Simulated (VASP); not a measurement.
Calculation: PBE GGA, VASP's PBE PAW potentials (set 64) (plane waves; VASP).

The input files of a VASP run:

### KPOINTS
```
Regular mesh
0
gamma
 12 12 12
0 0 0
```

**INCAR**
```
# general
SYSTEM  = NiAl
PREC    = Accurate
ENCUT   = 480   # plane-wave cut-off (eV)
LREAL   = .False.
LASPH   = .True.

# electronic loop
EDIFF   = 1E-7   # SCF stop (eV)
NELM    = 100   # most electronic steps
ALGO    = Normal
LMAXMIX = 4   # l cut-off of mixed one-centre charges

# smearing
ISMEAR  = 1
SIGMA   = 0.1   # width (eV)

# functional
GGA     = PE   # PBE

# ions
IBRION  = 2   # conjugate gradients
NSW     = 30   # most ionic steps
ISIF    = 2
EDIFFG  = -0.01   # ionic stop

# output
LWAVE   = .False.
LCHARG  = .False.
```

POSCAR:
```
NiAl
1
    2.8926903333     0.0289269033     0.0000000000
    0.0289269033     2.8926903333     0.0000000000
    0.0000000000     0.0000000000     2.8926903333
Al Ni
1 1
Direct
  0.5000000000   0.5000000000   0.5000000000
  0.0000000000   0.0000000000   0.0000000000
```

POTCAR, in this order: Al Ni (PBE.64 set). Program: vasp_std.

Output

**OUTCAR**
```
 ion  position               nearest neighbor table
   1  0.500  0.500  0.500-   2 2.49   2 2.49   2 2.49   2 2.49   2 2.52   2 2.52   2 2.52   2 2.52
  LATTYP: Found a base centered orthorhombic cell.
 ALAT       =     4.0499730821
 B/A-ratio  =     1.0202020202
 C/A-ratio  =     0.7142492739
 Subroutine PRICEL returns:
 Original cell was already a primitive cell.
 Subroutine GETGRP returns: Found  8 space group operations
The static configuration has the point symmetry D_2h.
The dynamic configuration has the point symmetry D_2h.
 Subroutine INISYM returns: Found  8 space group operations
 Subroutine IBZKPT returns following result:
 Found    301 irreducible k-points:

 Following reciprocal coordinates:
            Coordinates               Weight
  0.000000  0.000000  0.000000      1.000000
  0.083333 -0.000000  0.000000      4.000000
  0.166667 -0.000000  0.000000      4.000000
  0.250000 -0.000000  0.000000      4.000000
  0.333333 -0.000000  0.000000      4.000000
  0.416667 -0.000000  0.000000      4.000000
  0.500000 -0.000000  0.000000      2.000000
  0.083333  0.083333  0.000000      2.000000
  0.166667  0.083333  0.000000      4.000000
  0.250000  0.083333  0.000000      4.000000
  0.333333  0.083333  0.000000      4.000000
  0.416667  0.083333  0.000000      4.000000
  0.500000  0.083333  0.000000      4.000000
 -0.416667  0.083333  0.000000      4.000000
 -0.333333  0.083333  0.000000      4.000000
 -0.250000  0.083333  0.000000      4.000000
 -0.166667  0.083333  0.000000      4.000000
 -0.083333  0.083333  0.000000      2.000000
  0.166667  0.166667  0.000000      2.000000
  0.250000  0.166667  0.000000      4.000000
  0.333333  0.166667  0.000000      4.000000
  0.416667  0.166667  0.000000      4.000000
  0.500000  0.166667  0.000000      4.000000
 -0.416667  0.166667  0.000000      4.000000
 -0.333333  0.166667  0.000000      4.000000
 -0.250000  0.166667  0.000000      4.000000
 -0.166667  0.166667  0.000000      2.000000
  0.250000  0.250000  0.000000      2.000000
  0.333333  0.250000  0.000000      4.000000
  0.416667  0.250000  0.000000      4.000000
  0.500000  0.250000  0.000000      4.000000
 -0.416667  0.250000  0.000000      4.000000
 -0.333333  0.250000  0.000000      4.000000
 -0.250000  0.250000  0.000000      2.000000
  0.333333  0.333333  0.000000      2.000000
  0.416667  0.333333  0.000000      4.000000
  0.500000  0.333333  0.000000      4.000000
 -0.416667  0.333333  0.000000      4.000000
 -0.333333  0.333333  0.000000      2.000000
  0.416667  0.416667  0.000000      2.000000
   k-points           NKPTS =    301   k-points in BZ     NKDIM =    301   number of bands    NBANDS=     10
   number of dos      NEDOS =    301   number of ions     NIONS =      2
   total plane-waves  NPLWV =  13824
   dimension x,y,z NGX =    24 NGY =   24 NGZ =   24
   dimension x,y,z NGXF=    48 NGYF=   48 NGZF=   48
   ions per type =               1   1
   PREC   = accura    normal or accurate (medium, high low for compatibility)
   ISTART =      0    job   : 0-new  1-cont  2-samecut
   ICHARG =      2    charge: 1-file 2-atom 10-const
   ISPIN  =      1    spin polarized calculation?
   LNONCOLLINEAR =      F non collinear calculations
   LSORBIT =      F    spin-orbit coupling
   INIWAV =      1    electr: 0-lowe 1-rand  2-diag
   ENCUT  =  480.0 eV  35.28 Ry    5.94 a.u.   5.17  5.17  5.17*2*pi/ulx,y,z
   NELM   =    100;   NELMIN=  2; NELMDL= -5     # of ELM steps
   EDIFF  = 0.1E-06   stopping-criterion for ELM
   LREAL  =      F    real-space projection
   NLSPLINE    = F    spline interpolate recip. space projectors
...
```

**OSZICAR**
```
       N       E                     dE             d eps       ncg     rms          rms(c)
DAV:   1     0.392027380923E+02    0.39203E+02   -0.54513E+03  6060   0.128E+03
DAV:   2    -0.107565172136E+02   -0.49959E+02   -0.47518E+02  6048   0.203E+02
DAV:   3    -0.119309427573E+02   -0.11744E+01   -0.11604E+01  7208   0.403E+01
DAV:   4    -0.119496452969E+02   -0.18703E-01   -0.18694E-01  7076   0.459E+00
DAV:   5    -0.119501911004E+02   -0.54580E-03   -0.54579E-03  6990   0.801E-01    0.118E+01
DAV:   6    -0.138393013921E+02   -0.18891E+01   -0.57932E+01  6684   0.130E+02    0.157E+01
DAV:   7    -0.105529439264E+02    0.32864E+01   -0.16581E+01  6636   0.781E+01    0.108E+00
DAV:   8    -0.105469527328E+02    0.59912E-02   -0.41967E-01  7386   0.809E+00    0.101E+00
DAV:   9    -0.105333430649E+02    0.13610E-01   -0.56597E-02  7012   0.387E+00    0.186E-01
DAV:  10    -0.105329589818E+02    0.38408E-03   -0.18282E-03  6940   0.686E-01    0.717E-02
DAV:  11    -0.105329566809E+02    0.23009E-05   -0.50179E-05  6804   0.683E-02    0.249E-02
DAV:  12    -0.105329550678E+02    0.16131E-05   -0.44349E-06  7168   0.397E-02    0.339E-03
DAV:  13    -0.105329545720E+02    0.49577E-06   -0.12351E-07  3996   0.376E-03    0.166E-03
DAV:  14    -0.105329545611E+02    0.10971E-07   -0.16372E-07  3342   0.536E-03
   1 F= -.10532955E+02 E0= -.10532943E+02  d E =-.105330E+02
```

File OUTCAR:
```
------------------------ aborting loop because EDIFF is reached ----------------------------------------
  FORCE on cell =-STRESS in cart. coord.  units (eV):
  Direction    XX          YY          ZZ          XY          YZ          ZX
  --------------------------------------------------------------------------------------
  Total        0.0217482      0.0217482      0.0208731     -0.3548138      0.0000000      0.0000000
  in kB        1.4396959      1.4396959      1.3817699    -23.4881453      0.0000000      0.0000000
  external PRESSURE =       1.4203872 kB  Pullay stress =       0.0000000 kB
  volume of cell :       24.20
      direct lattice vectors                 reciprocal lattice vectors
     2.892690333  0.028926903  0.000000000     0.345733520 -0.003457335  0.000000000
     0.028926903  2.892690333  0.000000000    -0.003457335  0.345733520  0.000000000
     0.000000000  0.000000000  2.892690333     0.000000000  0.000000000  0.345698946
 POSITION                                       TOTAL-FORCE (eV/Angst)
 -----------------------------------------------------------------------------------
      1.46081      1.46081      1.44635         0.000000      0.000000      0.000000
      0.00000      0.00000      0.00000        -0.000000      0.000000      0.000000
 -----------------------------------------------------------------------------------
    total drift:                               -0.000000      0.000000      0.000000
  FREE ENERGIE OF THE ION-ELECTRON SYSTEM (eV)
  ---------------------------------------------------
  free  energy   TOTEN  =       -10.5329545611 eV

  energy  without entropy=      -10.5329205301  energy(sigma->0) =      -10.53294322

 reached required accuracy - stopping structural energy minimisation
```
(Selected blocks of OUTCAR.)

The compound is NiAl in the CsCl type structure. This cell was strained or had an atom moved on purpose. The run is not spin-polarised, so no magnetic state was tried. The electron count is odd and the run is not spin-polarised, which forces a metal.
